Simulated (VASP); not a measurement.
EuMo: single point with r2SCAN

Crystal: EuMo.

```
CELL_PARAMETERS angstrom
3.53145 0.00000 0.00000
0.00000 3.53145 0.00000
0.00000 0.00000 3.53145
ATOMIC_POSITIONS crystal
Eu 0.50000 0.50000 0.50000
Mo 0.00000 0.00000 0.00000
```

The cell was built by a generator and needn't be a form met in nature.

```json
{
  "Program": "VASP 6.6.1",
  "Task": "single point",
  "Functional": "r2SCAN",
  "Potentials or basis": "VASP PAW PBE potentials, release 64 (Eu, Mo_sv)",
  "Cutoff": "520 eV",
  "k mesh": "6 × 6 × 6",
  "Occupations": "fermi-dirac, width 0.05 eV",
  "Spin": "collinear spin, ferromagnetic start",
  "Starting moments": "[8.5, 2.5] μB"
}
```

- Pressure: 5.1 GPa
- Band gap on the k mesh: none (metal or under the smearing width)
- Net moment: 8.94 μB per cell
- Site moments: Eu +6.47; Mo +1.70 μB
- Valence electrons inside the program's atomic spheres: Eu 14.93; Mo 12.33

Levels at points of the mesh, in eV from the Fermi level:
Spin up:
```csv
k point,band 18,band 19,band 20,band 21,band 22,band 23
"(0.00, 0.00, 0.00)",-0.52,-0.52,-0.52,-0.41,3.75,3.75
"(0.50, 0.00, 0.00)",-0.06,0.04,0.04,0.47,0.70,2.27
"(0.50, 0.50, 0.00)",-0.45,-0.39,1.37,1.81,2.59,2.59
"(0.50, 0.50, 0.50)",-0.54,-0.48,-0.48,-0.48,1.46,1.46
```
Spin down:
| k point | band 7 | band 8 | band 9 | band 10 | band 11 | band 12 | band 13 | band 14 | band 15 | band 16 |
| --- | --- | --- | --- | --- | --- | --- | --- | --- | --- | --- |
| (0.00, 0.00, 0.00) | -17.73 | -17.73 | -4.61 | -2.89 | -2.89 | 1.49 | 1.49 | 1.49 | 4.71 | 4.71 |
| (0.50, 0.00, 0.00) | -17.70 | -17.70 | -1.72 | -1.33 | -1.09 | 1.23 | 1.23 | 1.76 | 1.88 | 3.07 |
| (0.50, 0.50, 0.00) | -18.40 | -17.60 | -3.10 | -1.72 | -0.12 | -0.12 | 2.12 | 2.91 | 3.21 | 3.21 |
| (0.50, 0.50, 0.50) | -18.39 | -18.39 | 0.12 | 0.12 | 0.12 | 0.62 | 0.62 | 0.62 | 2.19 | 2.19 |

Run time: 8.9 min on 1 thread of Intel(R) Xeon(R) Platinum 8259CL CPU @ 2.50GHz (Skylake/Cascade Lake), on a shared host, peak memory 0.23 GiB.

Caveat: the PAW data sets were made with another functional, which shifts forces and pressure a little; spin-orbit coupling is left out, which moves the levels of the heavy elements; without U or exact exchange the f levels are misplaced, which can close gaps and shift moments and volumes. The state reached can hang on the start; a lower one may exist.
